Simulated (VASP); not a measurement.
# Which magnetic order does MnS (Rambergite) take?, part 2 of 5

Aim: compare collinear orders of MnS (Rambergite). The start is a cell from a database of measured crystal structures.

VASP 6.6.1, plane waves and PAW; the level of theory is named at each step.

Still holding for the runs below: The magnetic state follows from one typed start and may not be the lowest.

So far, largest spin moment in the PAW sphere (μB): step 2 (magnetic order, 4 atoms, start order ferro) 4.57.

The database entry behind the starting cell differs from later determinations by our own check (about 0.3 % short against later determinations), so it need not match the best structure at ambient conditions.

### Step 3. Magnetic order, 8 atoms, start order antiferro q=(0,1/2,0)

This step: PBEsol, DFT+U (Mn d 4 eV), spin-polarised, from moments of both signs; plane waves and PAW (Mn_pv, S) (VASP 6.6.1).

System of this step: MnS (Rambergite). The structure is hexagonal, space group P6_3mc (No. 186). Conventional cell: a = 3.976 Å, b = 3.976 Å, c = 6.432 Å, α = 90.00°, β = 90.00°, γ = 120.00°. Mn has 4 S at 2.41 to 2.48 Å nearest. Nearest to S lie 4 Mn at 2.41 to 2.48 Å. Farther neighbours and most contacts between anions are not listed.

INCAR

```
SYSTEM = MnS
PREC = Accurate
ENCUT = 350
EDIFF = 1E-06
NELM = 150
ISMEAR = -1
SIGMA = 0.1
LREAL = .FALSE.
ALGO = Normal
GGA = PS
NBANDS = 52
ISPIN = 2
MAGMOM = 4.5 -4.5 -4.5 4.5 0 0 0 0
LDAU = .TRUE.
LDAUTYPE = 2
LDAUL = 2 -1
LDAUU = 4 0
LDAUJ = 0 0
LDAUPRINT = 1
LASPH = .TRUE.
LMAXMIX = 4
LORBIT = 11
LWAVE = .FALSE.
LCHARG = .TRUE.
KPAR = 4
AMIX = 0.2
BMIX = 1E-04
AMIX_MAG = 0.8
BMIX_MAG = 1E-04
```

POSCAR

```
MnS
1.0
    3.9760000000      0.0000000000      0.0000000000
   -3.9760000000      6.8866340108      0.0000000000
    0.0000000000      0.0000000000      6.4320000000
Mn S
4 4
Direct
    0.3333333333      0.3333333334      0.0000000000
    0.3333333333      0.8333333333      0.0000000000
    0.6666666667      0.1666666666      0.5000000000
    0.6666666667      0.6666666666      0.5000000000
    0.3333333333      0.3333333334      0.3850000000
    0.3333333333      0.8333333333      0.3850000000
    0.6666666667      0.1666666666      0.8850000000
    0.6666666667      0.6666666666      0.8850000000
```

KPOINTS

```
Automatic mesh
0
Gamma
10 5 6
0 0 0
```

The projector-augmented-wave data sets are Mn_pv and S (PBE family, release 64).

The run is started by

```console
> mpirun -np 4 vasp_std
```

What it wrote:

```text
[banner, memory and clock lines left out]
running    4 mpi-ranks, on    1 nodes
 distrk:  each k-point on    1 cores,    4 groups
 distr:  one band on    1 cores,    1 groups

 POSCAR found type information on POSCAR MnS
 POSCAR found :  2 types and       8 ions
 [... a notice as in an earlier step ...]

 LDA part: xc-table for (Slater+PW92), standard interpolation
 POSCAR, INCAR and KPOINTS ok, starting setup
 FFT: planning ... GRIDC
 FFT: planning ... GRID_SOFT
 FFT: planning ... GRID
 WAVECAR not read
 entering main loop
       N       E                     dE             d eps       ncg     rms          rms(c)
DAV:   1     0.694240144588E+03    0.69424E+03   -0.34237E+04 17392   0.116E+03
DAV:   2     0.144175117204E+02   -0.67982E+03   -0.64577E+03 15552   0.367E+02
DAV:   3    -0.516489409800E+02   -0.66066E+02   -0.64853E+02 18284   0.118E+02
DAV:   4    -0.540964575447E+02   -0.24475E+01   -0.24375E+01 18224   0.219E+01
DAV:   5    -0.541441504711E+02   -0.47693E-01   -0.47669E-01 17988   0.360E+00    0.198E+01
DAV:   6    -0.546998546550E+02   -0.55570E+00   -0.14162E+01 18272   0.273E+01    0.189E+01
DAV:   7    -0.547465578184E+02   -0.46703E-01   -0.49693E+00 18764   0.141E+01    0.171E+01
DAV:   8    -0.547304742746E+02    0.16084E-01   -0.13955E+00 16920   0.529E+00    0.101E+01
DAV:   9    -0.547177373047E+02    0.12737E-01   -0.78780E-02 18252   0.313E+00    0.684E+00
DAV:  10    -0.547144535470E+02    0.32838E-02   -0.94491E-02 18296   0.143E+00    0.137E+00
DAV:  11    -0.547090063001E+02    0.54472E-02   -0.26330E-02 19492   0.154E+00    0.493E-01
DAV:  12    -0.547095311464E+02   -0.52485E-03   -0.13636E-02 15780   0.764E-01    0.340E-01
DAV:  13    -0.547097641124E+02   -0.23297E-03   -0.24091E-03 19836   0.421E-01    0.362E-01
DAV:  14    -0.547096751658E+02    0.88947E-04   -0.56966E-04 17560   0.249E-01    0.111E-01
DAV:  15    -0.547096730570E+02    0.21088E-05   -0.50146E-04 20160   0.139E-01    0.456E-02
DAV:  16    -0.547096677483E+02    0.53087E-05   -0.42682E-05 18188   0.316E-02    0.122E-02
DAV:  17    -0.547096676606E+02    0.87741E-07   -0.25546E-06 15096   0.142E-02
   1 F= -.54709668E+02 E0= -.54709667E+02  d E =-.461465E-06  mag=     0.0000
```

Run time: 84 s. Hardware: 4 MPI ranks of Intel Xeon 6975P-C (Granite Rapids), shared host; peak memory 2.3 GiB; 5.6 min of CPU time.

Parts of OUTCAR (step 3):

```text
  LATTYP: Found a simple orthorhombic cell.
 ALAT       =     3.9760000000
 B/A-ratio  =     1.6177062374
 C/A-ratio  =     1.7320508075

 Subroutine GETGRP returns: Found  4 space group operations
 (whereof  2 operations were pure point group operations)

The static configuration has the point symmetry C_1h.
 The point group associated with its full space group is C_2v.

 Found     72 irreducible k-points:

   k-points           NKPTS =     72   k-points in BZ     NKDIM =     72   number of bands    NBANDS=     52

   dimension x,y,z NGX =    24 NGY =   50 NGZ =   40
   dimension x,y,z NGXF=    48 NGYF=  100 NGZF=   80

   ENCUT  =  350.0 eV  25.72 Ry    5.07 a.u.   6.07 12.13  9.81*2*pi/ulx,y,z

   NELECT =      76.0000    total number of electrons

atom =   1  type =  1  l = 2

 onsite density matrix

spin component  1

  0.9324  0.0000 -0.0000  0.0017  0.0000
  0.0000  0.9307 -0.0003 -0.0000  0.0001
 -0.0000 -0.0003  0.9354 -0.0000  0.0005
  0.0017 -0.0000 -0.0000  0.9309  0.0000
  0.0000  0.0001  0.0005  0.0000  0.9309

spin component  2

  0.0557  0.0000  0.0000  0.0196 -0.0000
  0.0000  0.0342  0.0007  0.0000  0.0225
  0.0000  0.0007  0.0656  0.0000 -0.0009
  0.0196  0.0000  0.0000  0.0346  0.0000
 -0.0000  0.0225 -0.0009  0.0000  0.0574

 occupancies and eigenvectors

  o =  0.0204  v =  0.0000  0.0000  0.0000  0.0000  0.0000  0.0000  0.8535 -0.0241 -0.0000 -0.5205      0.0000  0.0000  0.0000  0.0000  0.0000  0.0000  0.0000  0.0000  0.0000  0.0000
  o =  0.0229  v =  0.0000  0.0000  0.0000  0.0000  0.0000 -0.5137  0.0000  0.0000  0.8579 -0.0000      0.0000  0.0000  0.0000  0.0000  0.0000  0.0000  0.0000  0.0000  0.0000  0.0000
  o =  0.0656  v =  0.0000  0.0000  0.0000  0.0000  0.0000  0.0000 -0.0624 -0.9965  0.0000 -0.0562      0.0000  0.0000  0.0000  0.0000  0.0000  0.0000  0.0000  0.0000  0.0000  0.0000
  o =  0.0674  v =  0.0000  0.0000  0.0000  0.0000  0.0000 -0.8579  0.0000 -0.0000 -0.5137  0.0000      0.0000  0.0000  0.0000  0.0000  0.0000  0.0000  0.0000  0.0000  0.0000  0.0000
  o =  0.0711  v =  0.0000  0.0000  0.0000  0.0000  0.0000  0.0000 -0.5173  0.0805 -0.0000 -0.8520      0.0000  0.0000  0.0000  0.0000  0.0000  0.0000  0.0000  0.0000  0.0000  0.0000
  o =  0.9298  v = -0.5491  0.0000 -0.0000  0.8358  0.0000  0.0000  0.0000  0.0000  0.0000  0.0000      0.0000  0.0000  0.0000  0.0000  0.0000  0.0000  0.0000  0.0000  0.0000  0.0000
  o =  0.9306  v =  0.0000 -0.8677 -0.0992 -0.0000  0.4871  0.0000  0.0000  0.0000  0.0000  0.0000      0.0000  0.0000  0.0000  0.0000  0.0000  0.0000  0.0000  0.0000  0.0000  0.0000
  o =  0.9309  v =  0.0000  0.4943 -0.0682 -0.0000  0.8666  0.0000  0.0000  0.0000  0.0000  0.0000      0.0000  0.0000  0.0000  0.0000  0.0000  0.0000  0.0000  0.0000  0.0000  0.0000
  o =  0.9335  v = -0.8358  0.0000  0.0000 -0.5491 -0.0000  0.0000  0.0000  0.0000  0.0000  0.0000      0.0000  0.0000  0.0000  0.0000  0.0000  0.0000  0.0000  0.0000  0.0000  0.0000
  o =  0.9355  v =  0.0000 -0.0528  0.9927  0.0000  0.1082  0.0000  0.0000  0.0000  0.0000  0.0000      0.0000  0.0000  0.0000  0.0000  0.0000  0.0000  0.0000  0.0000  0.0000  0.0000

atom =   2  type =  1  l = 2

 onsite density matrix

spin component  1

  0.0557 -0.0000  0.0000  0.0196 -0.0000
 -0.0000  0.0342  0.0007  0.0000  0.0225
  0.0000  0.0007  0.0656  0.0000 -0.0009
  0.0196  0.0000  0.0000  0.0346  0.0000
 -0.0000  0.0225 -0.0009  0.0000  0.0574

spin component  2

  0.9324 -0.0000 -0.0000  0.0017  0.0000
 -0.0000  0.9307 -0.0003 -0.0000  0.0001
 -0.0000 -0.0003  0.9354 -0.0000  0.0005
  0.0017 -0.0000 -0.0000  0.9309 -0.0000
  0.0000  0.0001  0.0005 -0.0000  0.9309

 occupancies and eigenvectors

  o =  0.0204  v =  0.0000  0.8535 -0.0241 -0.0000 -0.5205  0.0000  0.0000  0.0000  0.0000  0.0000      0.0000  0.0000  0.0000  0.0000  0.0000  0.0000  0.0000  0.0000  0.0000  0.0000
  o =  0.0229  v =  0.5137  0.0000 -0.0000 -0.8579  0.0000  0.0000  0.0000  0.0000  0.0000  0.0000      0.0000  0.0000  0.0000  0.0000  0.0000  0.0000  0.0000  0.0000  0.0000  0.0000
  o =  0.0656  v =  0.0000 -0.0624 -0.9965  0.0000 -0.0562  0.0000  0.0000  0.0000  0.0000  0.0000      0.0000  0.0000  0.0000  0.0000  0.0000  0.0000  0.0000  0.0000  0.0000  0.0000
  o =  0.0674  v = -0.8579  0.0000 -0.0000 -0.5137  0.0000  0.0000  0.0000  0.0000  0.0000  0.0000      0.0000  0.0000  0.0000  0.0000  0.0000  0.0000  0.0000  0.0000  0.0000  0.0000
  o =  0.0711  v =  0.0000  0.5173 -0.0805  0.0000  0.8520  0.0000  0.0000  0.0000  0.0000  0.0000      0.0000  0.0000  0.0000  0.0000  0.0000  0.0000  0.0000  0.0000  0.0000  0.0000
  o =  0.9298  v =  0.0000  0.0000  0.0000  0.0000  0.0000  0.5491  0.0000  0.0000 -0.8358 -0.0000      0.0000  0.0000  0.0000  0.0000  0.0000  0.0000  0.0000  0.0000  0.0000  0.0000
  o =  0.9306  v =  0.0000  0.0000  0.0000  0.0000  0.0000  0.0000  0.8677  0.0992  0.0000 -0.4871      0.0000  0.0000  0.0000  0.0000  0.0000  0.0000  0.0000  0.0000  0.0000  0.0000
  o =  0.9309  v =  0.0000  0.0000  0.0000  0.0000  0.0000  0.0000 -0.4943  0.0682  0.0000 -0.8666      0.0000  0.0000  0.0000  0.0000  0.0000  0.0000  0.0000  0.0000  0.0000  0.0000
  o =  0.9335  v =  0.0000  0.0000  0.0000  0.0000  0.0000 -0.8358  0.0000  0.0000 -0.5491 -0.0000      0.0000  0.0000  0.0000  0.0000  0.0000  0.0000  0.0000  0.0000  0.0000  0.0000
[...]
o =  0.0229  v =  0.0000  0.0000  0.0000  0.0000  0.0000  0.5137  0.0000  0.0000  0.8579 -0.0000      0.0000  0.0000  0.0000  0.0000  0.0000  0.0000  0.0000  0.0000  0.0000  0.0000
  o =  0.0656  v =  0.0000  0.0000  0.0000  0.0000  0.0000  0.0000  0.0624 -0.9965  0.0000 -0.0562      0.0000  0.0000  0.0000  0.0000  0.0000  0.0000  0.0000  0.0000  0.0000  0.0000
  o =  0.0674  v =  0.0000  0.0000  0.0000  0.0000  0.0000 -0.8579  0.0000  0.0000  0.5137 -0.0000      0.0000  0.0000  0.0000  0.0000  0.0000  0.0000  0.0000  0.0000  0.0000  0.0000
  o =  0.0711  v =  0.0000  0.0000  0.0000  0.0000  0.0000  0.0000  0.5173  0.0805  0.0000 -0.8520      0.0000  0.0000  0.0000  0.0000  0.0000  0.0000  0.0000  0.0000  0.0000  0.0000
  o =  0.9298  v = -0.5491  0.0000  0.0000 -0.8358 -0.0000  0.0000  0.0000  0.0000  0.0000  0.0000      0.0000  0.0000  0.0000  0.0000  0.0000  0.0000  0.0000  0.0000  0.0000  0.0000
  o =  0.9306  v =  0.0000  0.8677 -0.0992 -0.0000  0.4871  0.0000  0.0000  0.0000  0.0000  0.0000      0.0000  0.0000  0.0000  0.0000  0.0000  0.0000  0.0000  0.0000  0.0000  0.0000
  o =  0.9309  v =  0.0000  0.4943  0.0682  0.0000 -0.8666  0.0000  0.0000  0.0000  0.0000  0.0000      0.0000  0.0000  0.0000  0.0000  0.0000  0.0000  0.0000  0.0000  0.0000  0.0000
  o =  0.9335  v = -0.8358  0.0000 -0.0000  0.5491  0.0000  0.0000  0.0000  0.0000  0.0000  0.0000      0.0000  0.0000  0.0000  0.0000  0.0000  0.0000  0.0000  0.0000  0.0000  0.0000
  o =  0.9355  v =  0.0000  0.0528  0.9927  0.0000  0.1082  0.0000  0.0000  0.0000  0.0000  0.0000      0.0000  0.0000  0.0000  0.0000  0.0000  0.0000  0.0000  0.0000  0.0000  0.0000

 E-fermi :   4.5161

 spin component 1
 k-point     1 :       0.0000    0.0000    0.0000
  band No.  band energies     occupation
    ...
     34       2.4215      1.00000
     35       2.7715      1.00000
     36       2.8557      1.00000
     37       2.9330      1.00000
     38       3.0096      1.00000
     39       5.7731      0.00000
     40       6.1563      0.00000
     41       6.6354      0.00000
     42       6.9223      0.00000
     43       6.9784      0.00000
    ...

 k-point     2 :       0.1000    0.0000    0.0000
  band No.  band energies     occupation
    ...
     34       2.2353      1.00000
     35       2.6449      1.00000
     36       2.6845      1.00000
     37       2.8147      1.00000
     38       2.8519      1.00000
     39       6.1339      0.00000
     40       6.2370      0.00000
     41       6.6890      0.00000
     42       6.8043      0.00000
     43       6.8220      0.00000
    ...

 k-point     3 :       0.2000    0.0000    0.0000
  band No.  band energies     occupation
    ...
     34       1.8636      1.00000
     35       2.2313      1.00000
     36       2.3381      1.00000
     37       2.7067      1.00000
     38       2.7176      1.00000
     39       6.2902      0.00000
     40       6.5601      0.00000
     41       6.6093      0.00000
     42       6.6803      0.00000
     43       6.8865      0.00000
    ...

 k-point     4 :       0.3000    0.0000    0.0000
  band No.  band energies     occupation
    ...
     34       1.7385      1.00000
     35       1.9632      1.00000
     36       2.0695      1.00000
     37       2.4968      1.00000
     38       2.6413      1.00000
     39       6.2376      0.00000
     40       6.4067      0.00000
     41       6.4613      0.00000
     42       6.5399      0.00000
     43       6.8465      0.00000
    ...

  Total        1.2794219      0.6115404     -1.2652223      0.0000000      0.0000000      0.0000000
  in kB       11.6392488      5.5633487    -11.5100712      0.0000000      0.0000000      0.0000000
  external PRESSURE =       1.8975088 kB  Pullay stress =       0.0000000 kB

  energy-cutoff  :      350.00
  volume of cell :      176.12
      direct lattice vectors                 reciprocal lattice vectors
     3.976000000  0.000000000  0.000000000     0.251509054  0.145208820  0.000000000
    -3.976000000  6.886634011  0.000000000     0.000000000  0.145208820  0.000000000
     0.000000000  0.000000000  6.432000000     0.000000000  0.000000000  0.155472637

 POSITION                                       TOTAL-FORCE (eV/Angst)
 -----------------------------------------------------------------------------------
     -0.00000      2.29554      0.00000         0.000000      0.008546      0.231287
     -1.98800      5.73886      0.00000         0.000000      0.008546      0.231287
      1.98800      1.14777      3.21600        -0.000000     -0.008546      0.231287
      0.00000      4.59109      3.21600        -0.000000     -0.008546      0.231287
     -0.00000      2.29554      2.47632         0.000000      0.032207     -0.231287
     -1.98800      5.73886      2.47632         0.000000      0.032207     -0.231287
      1.98800      1.14777      5.69232         0.000000     -0.032207     -0.231287
      0.00000      4.59109      5.69232         0.000000     -0.032207     -0.231287
 -----------------------------------------------------------------------------------
    total drift:                               -0.000001     -0.000003     -0.000514

  FREE ENERGIE OF THE ION-ELECTRON SYSTEM (eV)
  ---------------------------------------------------
  free  energy   TOTEN  =       -54.7096676606 eV

  energy  without entropy=      -54.7096671991  energy(sigma->0) =      -54.70966743

 total charge
# of ion       s       p       d       tot
------------------------------------------
    1        0.265   6.214   4.889  11.368
    2        0.265   6.214   4.889  11.368
    3        0.265   6.214   4.889  11.368
    4        0.265   6.214   4.889  11.368
    5        1.306   2.455   0.000   3.761
    6        1.306   2.455   0.000   3.761
    7        1.306   2.455   0.000   3.761
    8        1.306   2.455   0.000   3.761
--------------------------------------------------
tot          6.286  34.675  19.556  60.517

 magnetization (x)
# of ion       s       p       d       tot
------------------------------------------
    1        0.032   0.045   4.403   4.480
    2       -0.032  -0.045  -4.403  -4.480
    3       -0.032  -0.045  -4.403  -4.480
    4        0.032   0.045   4.403   4.480
    5        0.000   0.001   0.000   0.001
    6       -0.000  -0.001   0.000  -0.001
    7       -0.000  -0.001   0.000  -0.001
    8        0.000   0.001   0.000   0.001
--------------------------------------------------
tot          0.000   0.000   0.000   0.000

[... 6 further parts left out ...]
```

Numbers from this step:

- electronic cycles: 17
- electrons: 76
- free energy (TOTEN): -54.7097 eV
- Fermi energy: 4.516 eV
- gap on the k-mesh: 2.681 eV
- least direct gap on the k-mesh: 2.764 eV

Spin moment in the PAW sphere by atom:

| atom | spin moment in the PAW sphere (μB) |
| --- | --- |
| Mn1 | 4.48 |
| Mn2 | -4.48 |
| Mn3 | -4.48 |
| Mn4 | 4.48 |
| S5 | 0.00 |
| S6 | 0.00 |
| S7 | 0.00 |
| S8 | 0.00 |

Force by atom:

| atom | x (eV/Å) | y (eV/Å) | z (eV/Å) | size |
| --- | --- | --- | --- | --- |
| Mn1 | 0.000 | 0.009 | 0.231 | 0.231 |
| Mn2 | 0.000 | 0.009 | 0.231 | 0.231 |
| Mn3 | 0.000 | -0.009 | 0.231 | 0.231 |
| Mn4 | 0.000 | -0.009 | 0.231 | 0.231 |
| S5 | 0.000 | 0.032 | -0.231 | 0.234 |
| S6 | 0.000 | 0.032 | -0.231 | 0.234 |
| S7 | 0.000 | -0.032 | -0.231 | 0.234 |
| S8 | 0.000 | -0.032 | -0.231 | 0.234 |

Spin density in the bc plane at fractional x = 0.333, with atoms of Mn and S within 0.2 Å of it.

Ten even steps from '_' (-6.1 e/Å³) to '@' (6.1 e/Å³), each cell a mean:
```
====++++++++##%%##++++++++========::..::====
==++==++++++++++++++++++==++================
++++++++++++++++++++++======================
++++++++++++++++++++++======================
========++++++++++++++++++++++==============
==========++++++++++++++++++++++============
============++++++++++++++++++++++==========
==========++++++====++++++++++++======++++==
==========++++++====++++++++++++======++++==
========++++++++======++++++++========++++++
========++++++========++++++++======++++++++
========++============++++++++==++++++++++++
++======++==============++++++==++++++++++++
====++++++++++++++++++++++==================
====++++++++++++++++++++++==================
====++++++++**##**++++++++========--::--====
====++++++++##@@%%++++++++========::__..====
```
Columns run along b (8.0 Å), rows up along c (6.4 Å). Atoms in or near the plane, at fractional coordinates: Mn at (0.33, 0.00), Mn at (0.83, 0.00), S at (0.33, 0.38), S at (0.83, 0.38).

Valence density in the bc plane at fractional x = 0.333, with atoms of Mn and S within 0.2 Å of it. It is the smooth field of the valence electrons, not physical close to the nuclei.

Ten steps, logarithmic in the rise over the least value, from '0' (0 e/Å³) to '9' (15 e/Å³), each cell a mean:
```
1121248985211212489852
1222124652112221246521
1121111211111211112111
1111000000011110000000
0000000000000000000000
0000000000000000000000
0000001110000000011100
1111122222111111222221
1111234443211112344432
1111244344311112443443
1001244134310012441343
1000234443210002344432
0000123332100001233321
0000012221000000122210
0000013432000000134320
0000136874100001368741
1111158996211111589962
```
Columns run along b (8.0 Å), rows up along c (6.4 Å). Atoms in or near the plane, at fractional coordinates: Mn at (0.33, 0.00), Mn at (0.83, 0.00), S at (0.33, 0.38), S at (0.83, 0.38).

The largest moment at the end is 4.48 μB, and the moments of the cell sum to 0.00 μB.

[end of part 2 of 5]

[Lines on the potential files, build, host, timing and source positions are cut from VASP's logs without a mark.]

[Logs are printed without paths, hosts, clocks, repeated set-up lines and the standing remarks that a program may print on its own settings, such as how far it seeks lower states.]

[Hosts, paths, dates, database ids (printed as entryN), source tags and the programs' standing remarks are cut or masked in the printed files.]

[Runs that stopped without an error message from VASP are left out.]

[In band tables of VASP the shares of atoms and orbitals are scaled to a sum of 1 inside the atoms' spheres.]
